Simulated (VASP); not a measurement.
# LuSb (R3m) in VASP: a series of runs

One crystal, LuSb, is run at these levels: r2SCAN, PBE; tasks: single point.

Everything below comes from runs of VASP 6.6.1. Logs are shortened: lines on timing, memory, paths and dates and some standing lists are left out, and cuts for length are marked.

**1. The cell of the first run**

It takes space group R3m (No. 160, trigonal). The conventional cell has a = 4.727 Å, b = 4.727 Å, c = 12.039 Å, α = 90.00°, β = 90.00°, γ = 120.00°. Around Lu (site symmetry 3m) lie 4 Sb at 2.93 to 2.94 Å. Sb (site symmetry 3m) is surrounded by 4 Lu at 2.93 to 2.94 Å.

The cell was built by a generator and needn't be a form met in nature.

**2. Single point, r2SCAN (epitaxial_111 strain -1.8%)**

File POSCAR:

```
LuSb
1.0
    0.0887165404      3.4308795639      3.4308795639
    3.4308795639      0.0887165404      3.4308795639
    3.4308795639      3.4308795639      0.0887165404
Lu Sb
1 1
Direct
    0.0027121377      0.0027121377      0.0027121377
    0.2472878623      0.2472878623      0.2472878623
```

File INCAR.step1:

```
SYSTEM = LuSb
PREC = Accurate
ENCUT = 520
ISMEAR = 0
SIGMA = 0.01
LREAL = .False.
LASPH = .True.
NELM = 100
NBANDS = 22
GGA = PE
ALGO = Normal
EDIFF = 1E-4
LWAVE = .True.
LCHARG = .False.
```

File INCAR.step2:

```
SYSTEM = LuSb
PREC = Accurate
ENCUT = 520
EDIFF = 1E-7
ISMEAR = 0
SIGMA = 0.01
LREAL = .False.
LASPH = .True.
NELM = 100
ALGO = Normal
ISIF = 2
LWAVE = .False.
LCHARG = .True.
METAGGA = R2SCAN
LMIXTAU = .True.
LELF = .True.
LVHAR = .True.
NBANDS = 22
ISTART = 1
```

File KPOINTS:

```
Automatic mesh
0
Gamma
  6 6 6
  0 0 0
```

Potentials or basis: VASP PAW PBE potentials, release 64 (Lu, Sb).

On the command line:

```sh
$ cat potpaw_PBE.64/Lu/POTCAR potpaw_PBE.64/Sb/POTCAR > POTCAR
$ cp INCAR.step1 INCAR
$ mpirun -np 1 vasp_std > vasp.out
$ cp INCAR.step2 INCAR
$ mpirun -np 1 vasp_std > vasp.out
```

OUTCAR:

```text
SYSTEM = LuSb
   PREC = Accurate
   ENCUT = 520
   EDIFF = 1E-7
   ISMEAR = 0
   LREAL = .False.
   LASPH = .True.
   NELM = 100
   ISIF = 2
   METAGGA = R2SCAN
   ISTART = 1

 ion  position               nearest neighbor table
   1  0.003  0.003  0.003-   2 2.93   2 2.93   2 2.93   2 2.94
   2  0.247  0.247  0.247-   1 2.93   1 2.93   1 2.93   1 2.94

  LATTYP: Found a trigonal (rhomboedric) cell.
 ALAT       =     4.8528074131
 COS(alpha) =     0.5256825011

  Lattice vectors:

 A1 = (   0.0887165404,   3.4308795639,   3.4308795639)
 A2 = (   3.4308795639,   0.0887165404,   3.4308795639)
 A3 = (   3.4308795639,   3.4308795639,   0.0887165404)

Analysis of symmetry for initial positions (statically):
=====================================================================
 Subroutine PRICEL returns:
 Original cell was already a primitive cell.

 Routine SETGRP: Setting up the symmetry group for a
 trigonal (rhombohedral) supercell.

 Subroutine GETGRP returns: Found  6 space group operations
 (whereof  6 operations were pure point group operations)
 out of a pool of 12 trial point group operations.

The static configuration has the point symmetry C_3v.

Analysis of symmetry for dynamics (positions and initial velocities):
=====================================================================
 Subroutine PRICEL returns:
 Original cell was already a primitive cell.

 Routine SETGRP: Setting up the symmetry group for a
 trigonal (rhombohedral) supercell.

 Subroutine GETGRP returns: Found  6 space group operations
 (whereof  6 operations were pure point group operations)
 out of a pool of 12 trial point group operations.

The dynamic configuration has the point symmetry C_3v.

 Subroutine INISYM returns: Found  6 space group operations
 (whereof  6 operations are pure point group operations),
 and found     1 'primitive' translations

----------------------------------------------------------------------------------------

                                     Primitive cell

  volume of cell :      77.6372

  direct lattice vectors                    reciprocal lattice vectors
     0.088716540  3.430879564  3.430879564    -0.151513270  0.147694157  0.147694157
     3.430879564  0.088716540  3.430879564     0.147694157 -0.151513270  0.147694157
     3.430879564  3.430879564  0.088716540     0.147694157  0.147694157 -0.151513270

  length of vectors
     4.852807413  4.852807413  4.852807413     0.258037593  0.258037593  0.258037593

  position of ions in fractional coordinates (direct lattice)
     0.002712138  0.002712138  0.002712138
     0.247287862  0.247287862  0.247287862

  ion indices of the primitive-cell ions
   primitive index   ion index
                 1           1
                 2           2

----------------------------------------------------------------------------------------

 KPOINTS: Automatic mesh

Automatic generation of k-mesh.
 Grid dimensions read from file:
 generate k-points for:    6    6    6

 Generating k-lattice:

  Cartesian coordinates                     Fractional coordinates (reciprocal lattice)
    -0.025252212  0.024615693  0.024615693     0.166666667 -0.000000000 -0.000000000
     0.024615693 -0.025252212  0.024615693    -0.000000000  0.166666667 -0.000000000
     0.024615693  0.024615693 -0.025252212    -0.000000000 -0.000000000  0.166666667

  Length of vectors
     0.043006265  0.043006265  0.043006265

  Shift w.r.t. Gamma in fractional coordinates (k-lattice)
     0.000000000  0.000000000  0.000000000

 Subroutine IBZKPT returns following result:
 ===========================================

 Found     32 irreducible k-points:

 Following reciprocal coordinates:
            Coordinates               Weight
  0.000000  0.000000  0.000000      1.000000
  0.166667  0.000000  0.000000      6.000000
  0.333333 -0.000000  0.000000      6.000000
  0.500000 -0.000000 -0.000000      3.000000
  0.166667  0.166667 -0.000000      6.000000
  0.333333  0.166667 -0.000000     12.000000
[... 16 lines left out ...]
  0.500000  0.500000  0.166667      6.000000
 -0.333333  0.500000  0.166667     12.000000
 [... further k-points ...]
   k-points           NKPTS =     32   k-points in BZ     NKDIM =     32   number of bands    NBANDS=     22
   number of dos      NEDOS =    301   number of ions     NIONS =      2
   total plane-waves  NPLWV =  46656
   dimension x,y,z NGX =    36 NGY =   36 NGZ =   36
   dimension x,y,z NGXF=    72 NGYF=   72 NGZF=   72
   ions per type =               1   1
   NGX,Y,Z   is equivalent  to a cutoff of  12.33, 12.33, 12.33 a.u.
   NGXF,Y,Z  is equivalent  to a cutoff of  24.67, 24.67, 24.67 a.u.
 SYSTEM =  LuSb
   PREC   = accura    normal or accurate (medium, high low for compatibility)
   ISTART =      1    job   : 0-new  1-cont  2-samecut
   ICHARG =      0    charge: 1-file 2-atom 10-const
   ISPIN  =      1    spin polarized calculation?
   LNONCOLLINEAR =      F non collinear calculations
   LSORBIT =      F    spin-orbit coupling
   LASPH  =      T    aspherical Exc in radial PAW
   ENCUT  =  520.0 eV  38.22 Ry    6.18 a.u.   9.02  9.02  9.02*2*pi/ulx,y,z
   NELM   =    100;   NELMIN=  2; NELMDL=  0     # of ELM steps
   EDIFF  = 0.1E-06   stopping-criterion for ELM
   LREAL  =      F    real-space projection
   EDIFFG = 0.1E-05   stopping-criterion for IOM
   NSW    =      0    number of steps for IOM
   IBRION =     -1    ionic relax: 0-MD 1-quasi-New 2-CG
   NFREE  =      0    steps in history (QN), initial steepest desc. (CG)
   ISIF   =      2    stress and relaxation
   ISYM   =      2    0-nonsym 1-usesym 2-fastsym
   POTIM  = 0.5000    time-step for ionic-motion
   TEBEG  =    0.0;   TEEND  =   0.0 temperature during run
   PSTRESS=    0.0 pullay stress
   NELECT =      30.0000    total number of electrons
   NUPDOWN=      -1.0000    fix difference up-down
   EMIN   =  10.00;   EMAX   =-10.00  energy-range for DOS
   EFERMI =   0.00;   METHOD = LEGACY
   ISMEAR =     0;   SIGMA  =   0.01  broadening in eV -4-tet -1-fermi 0-gaus
   EFERMI_NEDOS =   21; number of points for ismear=-14 and -15
   IALGO  =     38    algorithm
   IMIX   =      4    mixing-type and parameters
     AMIX     =   0.40;   BMIX     =  1.00
     AMIX_MAG =   1.60;   BMIX_MAG =  1.00
  volume/ion in A,a.u.               =      38.82       261.96
  Fermi-wavevector in a.u.,A,eV,Ry     =   1.192409  2.253327 19.345304  1.421840
  Thomas-Fermi vector in A             =   2.328448
   LORBIT       =      0    0 simple, 1 ext, 2 COOP (PROOUT), +10 PAW based schemes
   METAGGA = R2SCAN    functional components
   LHFCALC =     F    Hartree Fock is set to
   AEXX    =    0.0000 exact exchange contribution
   IVDW    =     0    specifies the selected vdW correction
   LEPSILON=     F    determine dielectric tensor
   LRPA    =     F    only Hartree local field effects (RPA)
 non-spin polarized calculation
 Gauss-broadening in eV      SIGMA  =   0.01
  energy-cutoff  :      520.00
  volume of cell :       77.64
 maximum number of plane-waves:      2110
   NGX = 19   NGY = 19   NGZ = 19

 number of electron      30.0000004 magnetization

 Free energy of the ion-electron system (eV)
  ---------------------------------------------------
  ext. energy  EPLUGINS =         0.00000000
  ---------------------------------------------------
  free energy    TOTEN  =       -65.17640856 eV

  energy without entropy =      -65.17640856  energy(sigma->0) =      -65.17640856

 E-fermi :   1.5061     XC(G=0):  -9.0526

 val. band max:        1.3625175558   @ k =   0.5000   0.5000   0.0000
 cond. band min:       3.0861872668   @ k =   0.5000   0.5000   0.0000
 fundamental gap:      1.7236697109
 Fermi energy:         1.5061345004

 k-point     1 :       0.0000    0.0000    0.0000
  band No.  band energies     occupation
      1     -56.1835      2.00000
      2     -26.1771      2.00000
      3     -26.1770      2.00000
      4     -26.1702      2.00000
      5      -7.2054      2.00000
      6      -3.3234      2.00000
[... 14 lines left out ...]
     21       8.4318      0.00000
     22       8.9800      0.00000

 k-point     2 :       0.1667    0.0000    0.0000
  band No.  band energies     occupation
      1     -56.1834      2.00000
      2     -26.1825      2.00000
      3     -26.1780      2.00000
      4     -26.1712      2.00000
      5      -7.0334      2.00000
      6      -3.3228      2.00000
[... 14 lines left out ...]
     21       8.3819      0.00000
     22       8.8433      0.00000

 k-point     3 :       0.3333   -0.0000    0.0000
  band No.  band energies     occupation
      1     -56.1832      2.00000
      2     -26.1935      2.00000
      3     -26.1799      2.00000
      4     -26.1729      2.00000
      5      -6.6503      2.00000
      6      -3.3218      2.00000
[... 14 lines left out ...]
     21       7.3575      0.00000
     22       9.4329      0.00000

 k-point     4 :       0.5000   -0.0000   -0.0000
  band No.  band energies     occupation
      1     -56.1832      2.00000
      2     -26.1991      2.00000
      3     -26.1809      2.00000
      4     -26.1737      2.00000
      5      -6.4329      2.00000
      6      -3.3218      2.00000
[... 14 lines left out ...]
     21       6.6770      0.00000
     22      10.8780      0.00000

 k-point     5 :       0.1667    0.1667   -0.0000
  band No.  band energies     occupation
      1     -56.1834      2.00000
      2     -26.1821      2.00000
      3     -26.1790      2.00000
      4     -26.1727      2.00000
      5      -6.9790      2.00000
      6      -3.3234      2.00000
[... 417 lines left out ...]
 k-point    22 :      -0.1667    0.3333    0.1667
  band No.  band energies     occupation
      1     -56.1831      2.00000
      2     -26.1954      2.00000
      3     -26.1847      2.00000
      4     -26.1756      2.00000
      5      -6.3809      2.00000
      6      -3.3290      2.00000
[... 14 lines left out ...]
     21       8.4764      0.00000
     22       9.1444      0.00000

 k-point    23 :       0.5000    0.5000    0.1667
  band No.  band energies     occupation
      1     -56.1831      2.00000
      2     -26.1947      2.00000
      3     -26.1835      2.00000
      4     -26.1810      2.00000
      5      -6.2566      2.00000
      6      -3.3327      2.00000
[... 14 lines left out ...]
     21       9.2152      0.00000
     22       9.6915      0.00000

 k-point    24 :      -0.3333    0.5000    0.1667
  band No.  band energies     occupation
      1     -56.1831      2.00000
      2     -26.1964      2.00000
      3     -26.1861      2.00000
      4     -26.1796      2.00000
      5      -6.1703      2.00000
      6      -3.3359      2.00000
[... 14 lines left out ...]
     21       9.6407      0.00000
     22       9.9190      0.00000

 [... further k-points ...]
[... 5 lines left out ...]
  --------------------------------------------------------------------------------------
  -------------------------------------------------------------------------------------
  Total        0.3944042      0.3944042      0.3944042     -0.1335918     -0.1335918     -0.1335918
  in kB        8.1392107      8.1392107      8.1392107     -2.7568969     -2.7568969     -2.7568969
  external PRESSURE =       8.1392107 kB  Pullay stress =       0.0000000 kB

 VOLUME and BASIS-vectors are now :
 -----------------------------------------------------------------------------
  energy-cutoff  :      520.00
  volume of cell :       77.64
      direct lattice vectors                 reciprocal lattice vectors
     0.088716540  3.430879564  3.430879564    -0.151513270  0.147694157  0.147694157
     3.430879564  0.088716540  3.430879564     0.147694157 -0.151513270  0.147694157
     3.430879564  3.430879564  0.088716540     0.147694157  0.147694157 -0.151513270

 POSITION                                       TOTAL-FORCE (eV/Angst)
 -----------------------------------------------------------------------------------
      0.01885      0.01885      0.01885        -0.001945     -0.001945     -0.001945
      1.71877      1.71877      1.71877         0.001945      0.001945      0.001945
 -----------------------------------------------------------------------------------
    total drift:                               -0.009060     -0.009060     -0.009060

  FREE ENERGIE OF THE ION-ELECTRON SYSTEM (eV)
  ---------------------------------------------------
  free  energy   TOTEN  =       -65.1764085553 eV

  energy  without entropy=      -65.1764085553  energy(sigma->0) =      -65.17640856
```

Wall time 4.9 min (1 thread of AMD EPYC 7R13 (Zen 3), shared host); peak memory 0.23 GiB.

Results:

| Item | Value |
| --- | --- |
| Free energy | -65.1764 eV |
| Pressure | 0.8 GPa |
| Largest force | 0.003 eV/Å |
| Band gap on the k mesh | 1.72 eV, direct |

Forces in eV/Å, atoms in the order of the input:
```
Lu  -0.002 -0.002 -0.002
Sb   0.002  0.002  0.002
```

Stress tensor (GPa, compression positive):
```
 0.81 -0.28 -0.28
-0.28  0.81 -0.28
-0.28 -0.28  0.81
```

Caveat: the PAW data sets were made with another functional, which shifts forces and pressure a little; spin-orbit coupling is left out, which moves the levels of the heavy elements. A k mesh can miss the band edges.

(Part 1 of 2 ends here.)
